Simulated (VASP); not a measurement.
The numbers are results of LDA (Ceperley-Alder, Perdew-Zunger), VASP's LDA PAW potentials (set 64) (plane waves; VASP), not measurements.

Input for VASP

File KPOINTS:
```
K-points
0
Gamma
 11 11 11
0 0 0
```

### POSCAR
```
NiO
4.1842460
  0.0000000000   0.5000000000   0.5000000000
  0.5000000000   0.0000000000   0.5000000000
  0.5000000000   0.5000000000   0.0000000000
Ni O
1 1
Direct
  0.0000000000   0.0000000000   0.0000000000
  0.5000000000   0.5000000000   0.5000000000
```

### INCAR
```
# general
SYSTEM  = NiO
PREC    = Accurate
ENCUT   = 400   # plane-wave cut-off (eV)
LREAL   = .False.   # projection in real space or not
LASPH   = .True.

# electronic loop
EDIFF   = 1E-6
NELM    = 100
ALGO    = Normal   # blocked Davidson
LMAXMIX = 4

# smearing
ISMEAR  = -1   # Fermi-Dirac
SIGMA   = 0.01   # width (eV)

# spin
ISPIN   = 2   # spin-polarised

# ions
ISIF    = 2   # forces and stress, cell fixed

# output
LWAVE   = .False.
LCHARG  = .False.
LORBIT  = 11
```

POTCAR, in this order: Ni O (LDA.64 set). Program: vasp_std. The INCAR's line for the spin-polarised start is left out here.

The run wrote:

OUTCAR:
```
 ion  position               nearest neighbor table
   1  0.000  0.000  0.000-   2 2.09   2 2.09   2 2.09   2 2.09   2 2.09   2 2.09
   2  0.500  0.500  0.500-   1 2.09   1 2.09   1 2.09   1 2.09   1 2.09   1 2.09
  LATTYP: Found a face centered cubic cell.
 ALAT       =     4.1842460000
 Subroutine PRICEL returns:
 Original cell was already a primitive cell.
 Subroutine GETGRP returns: Found 48 space group operations
The static configuration has the point symmetry O_h .
The dynamic configuration has the point symmetry O_h .
The overall configuration has the point symmetry O_h .
 Subroutine INISYM returns: Found 48 space group operations
 Subroutine IBZKPT returns following result:
 Found     56 irreducible k-points:

 Following reciprocal coordinates:
            Coordinates               Weight
  0.000000  0.000000  0.000000      1.000000
  0.090909  0.000000  0.000000      8.000000
  0.181818  0.000000  0.000000      8.000000
  0.272727  0.000000  0.000000      8.000000
  0.363636  0.000000  0.000000      8.000000
  0.454545  0.000000  0.000000      8.000000
  0.090909  0.090909  0.000000      6.000000
  0.181818  0.090909  0.000000     24.000000
  0.272727  0.090909  0.000000     24.000000
  0.363636  0.090909  0.000000     24.000000
  0.454545  0.090909  0.000000     24.000000
 -0.454545  0.090909  0.000000     24.000000
 -0.363636  0.090909  0.000000     24.000000
 -0.272727  0.090909  0.000000     24.000000
 -0.181818  0.090909  0.000000     24.000000
 -0.090909  0.090909  0.000000     12.000000
  0.181818  0.181818  0.000000      6.000000
  0.272727  0.181818  0.000000     24.000000
  0.363636  0.181818  0.000000     24.000000
  0.454545  0.181818  0.000000     24.000000
 -0.454545  0.181818  0.000000     24.000000
 -0.363636  0.181818  0.000000     24.000000
 -0.272727  0.181818  0.000000     24.000000
...
```

File OSZICAR:
```
       N       E                     dE             d eps       ncg     rms          rms(c)
DAV:   1     0.679324744783E+02    0.67932E+02   -0.69800E+03  3090   0.130E+03
DAV:   2    -0.116247084470E+02   -0.79557E+02   -0.70783E+02  3147   0.256E+02
DAV:   3    -0.155281221857E+02   -0.39034E+01   -0.37465E+01  3292   0.639E+01
DAV:   4    -0.155664562974E+02   -0.38334E-01   -0.38317E-01  3255   0.631E+00
DAV:   5    -0.155672572854E+02   -0.80099E-03   -0.80098E-03  3237   0.921E-01    0.148E+01
DAV:   6    -0.147261362525E+02    0.84112E+00   -0.20490E+01  3188   0.902E+01    0.198E+01
DAV:   7    -0.133065179854E+02    0.14196E+01   -0.70545E+00  3355   0.734E+01    0.555E+00
DAV:   8    -0.132583721540E+02    0.48146E-01   -0.43303E-01  3514   0.945E+00    0.268E+00
DAV:   9    -0.132589480285E+02   -0.57587E-03   -0.22410E-02  3625   0.194E+00    0.168E+00
DAV:  10    -0.132668004167E+02   -0.78524E-02   -0.60256E-03  3538   0.175E+00    0.130E+00
DAV:  11    -0.132652551567E+02    0.15453E-02   -0.29264E-04  3080   0.246E-01    0.127E+00
DAV:  12    -0.132372910965E+02    0.27964E-01   -0.31053E-02  3137   0.361E+00    0.123E+00
DAV:  13    -0.132197465620E+02    0.17545E-01   -0.83113E-03  3676   0.183E+00    0.161E+00
DAV:  14    -0.132534201831E+02   -0.33674E-01   -0.53925E-02  3220   0.540E+00    0.847E-01
DAV:  15    -0.132593741931E+02   -0.59540E-02   -0.38103E-03  3046   0.777E-01    0.101E+00
DAV:  16    -0.132846544765E+02   -0.25280E-01   -0.43168E-02  3195   0.425E+00    0.823E-01
DAV:  17    -0.132847171476E+02   -0.62671E-04   -0.18525E-03  3002   0.452E-01    0.887E-01
DAV:  18    -0.132855684928E+02   -0.85135E-03   -0.68294E-04  3788   0.575E-01    0.110E+00
DAV:  19    -0.132842651419E+02    0.13034E-02   -0.19460E-03  3584   0.986E-01    0.686E-01
DAV:  20    -0.132832453218E+02    0.10198E-02   -0.47934E-03  3659   0.143E+00    0.167E-01
DAV:  21    -0.132832764046E+02   -0.31083E-04   -0.55086E-04  3758   0.328E-01    0.852E-02
DAV:  22    -0.132833178022E+02   -0.41398E-04   -0.44461E-05  4025   0.933E-02    0.984E-02
DAV:  23    -0.132833491387E+02   -0.31337E-04   -0.17412E-05  2982   0.847E-02    0.913E-02
DAV:  24    -0.132833532467E+02   -0.41080E-05   -0.19771E-06  2278   0.214E-02    0.101E-01
DAV:  25    -0.132833215186E+02    0.31728E-04   -0.17754E-05  3706   0.843E-02    0.782E-02
DAV:  26    -0.132833166547E+02    0.48639E-05   -0.27812E-05  3579   0.112E-01    0.243E-02
DAV:  27    -0.132833154960E+02    0.11587E-05   -0.40477E-06  3251   0.273E-02    0.100E-02
DAV:  28    -0.132833146375E+02    0.85853E-06   -0.77053E-07  1472   0.179E-02
   1 F= -.13283315E+02 E0= -.13283059E+02  d E =-.510875E-03  mag=     0.3537
```

OUTCAR:
```
------------------------ aborting loop because EDIFF is reached ----------------------------------------
  FORCE on cell =-STRESS in cart. coord.  units (eV):
  Direction    XX          YY          ZZ          XY          YZ          ZX
  --------------------------------------------------------------------------------------
  Total       -3.0938747     -3.0938747     -3.0938747      0.0000000      0.0000000      0.0000000
  in kB     -270.6585009   -270.6585009   -270.6585009      0.0000000      0.0000000      0.0000000
  external PRESSURE =    -270.6585009 kB  Pullay stress =       0.0000000 kB
  volume of cell :       18.31
      direct lattice vectors                 reciprocal lattice vectors
     0.000000000  2.092123000  2.092123000    -0.238991685  0.238991685  0.238991685
     2.092123000  0.000000000  2.092123000     0.238991685 -0.238991685  0.238991685
     2.092123000  2.092123000  0.000000000     0.238991685  0.238991685 -0.238991685
 POSITION                                       TOTAL-FORCE (eV/Angst)
 -----------------------------------------------------------------------------------
      0.00000      0.00000      0.00000        -0.000000     -0.000000     -0.000000
      2.09212      2.09212      2.09212         0.000000      0.000000      0.000000
 -----------------------------------------------------------------------------------
    total drift:                                0.000000     -0.000000      0.000000
  FREE ENERGIE OF THE ION-ELECTRON SYSTEM (eV)
  ---------------------------------------------------
  free  energy   TOTEN  =       -13.2833146375 eV

  energy  without entropy=      -13.2828037624  energy(sigma->0) =      -13.28305920

 total charge

# of ion       s       p       d       tot
------------------------------------------
    1        0.329   0.390   8.347   9.066
    2        1.585   3.346   0.000   4.931
--------------------------------------------------
tot          1.914   3.736   8.347  13.997

 magnetization (x)

# of ion       s       p       d       tot
------------------------------------------
    1        0.004   0.004   0.292   0.300
    2        0.008   0.038   0.000   0.045
--------------------------------------------------
tot          0.012   0.042   0.292   0.345
```
(Selected blocks of OUTCAR.)

### OUTCAR
```
 val. band max:        7.3849199595   @ k =   0.3636   0.2727   0.0909

 cond. band min:       7.3982711209   @ k =  -0.3636   0.3636   0.0909


 Fermi energy:         7.3978624590

 spin component 1

 k-point     1 :       0.0000    0.0000    0.0000
  band No.  band energies     occupation
      1     -12.7063      1.00000
      2       4.3161      1.00000
      3       4.3161      1.00000
      4       4.3161      1.00000
      5       5.5191      1.00000
      6       5.5191      1.00000
      7       5.5191      1.00000
      8       5.6035      1.00000
      9       5.6035      1.00000
     10       9.0457      0.00000
     11      25.1621      0.00000
     12      26.3791      0.00000
     13      26.3791      0.00000

 k-point     2 :       0.0909    0.0000    0.0000
  band No.  band energies     occupation
      1     -12.6117      1.00000
      2       3.6149      1.00000
      3       3.8783      1.00000
      4       3.8783      1.00000
      5       5.5870      1.00000
      6       5.5870      1.00000
      7       5.7028      1.00000
      8       6.0699      1.00000
      9       6.0699      1.00000
     10       9.5972      0.00000
     11      23.4014      0.00000
     12      26.0457      0.00000
     13      26.0457      0.00000

 k-point     3 :       0.1818    0.0000    0.0000
  band No.  band energies     occupation
      1     -12.3453      1.00000
      2       2.3116      1.00000
      3       3.1969      1.00000
      4       3.1969      1.00000
      5       5.7505      1.00000
      6       5.7505      1.00000
      7       5.9373      1.00000
      8       6.8541      1.00000
      9       6.8541      1.00000
     10      10.7747      0.00000
     11      21.1118      0.00000
     12      24.8476      0.00000
     13      24.8476      0.00000

 k-point     4 :       0.2727    0.0000    0.0000
  band No.  band energies     occupation
      1     -11.9696      1.00000
...
```

At this cut-off the stress carries a Pulay error, which pulls relaxed volumes low. The run has a spin-polarised start. It began with 2 μB on Ni, and with one Ni per cell only ferromagnetic order is possible. Real NiO is an antiferromagnetic insulator, so the metallic state and small moment found here are not those of its ground state. The band maximum and minimum printed above are only the mesh levels on either side of the Fermi energy, not the edges of a gap.

The structure comes from a computed database's NiO entry; how it stands against other phases isn't given here. The cell was not relaxed at this level. The run is one of a series of settings (GGA removed, POTCAR Ni O (LDA.64 set) against the base run), some of them coarse on purpose.
